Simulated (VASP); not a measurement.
Energy against volume of VN (rock salt). Method: PBE GGA with D3 dispersion (zero damping), VASP's PBE PAW potentials (set 64) (plane waves; VASP). Run with 520 eV cut-off, 15×15×15 Γ-centred mesh, first-order Methfessel-Paxton smearing of 0.10 eV, potentials V_sv N.

| V (Å³/atom) | E (eV/atom) |
|---|---|
| 8.038 | -9.95258 |
| 8.294 | -9.98024 |
| 8.551 | -9.98896 |
| 8.807 | -9.98155 |

**Question.** Fit these four points and predict the energy of the run at 9.064 Å³/atom.

**Answer.** A cubic in V^(−2/3), the third-order Birch-Murnaghan form, passes through the four points with V0 = 8.55 Å³/atom and B0 = 334 GPa, and gives -9.9604 eV/atom there. The run gave -9.9603 eV/atom, +0.1 meV/atom from the fit; all five points give B0 = 335 GPa.

The compound is VN in the rock salt structure, which distorts at low temperature. It was relaxed first. The run is not spin-polarised, so no magnetic state was tried.
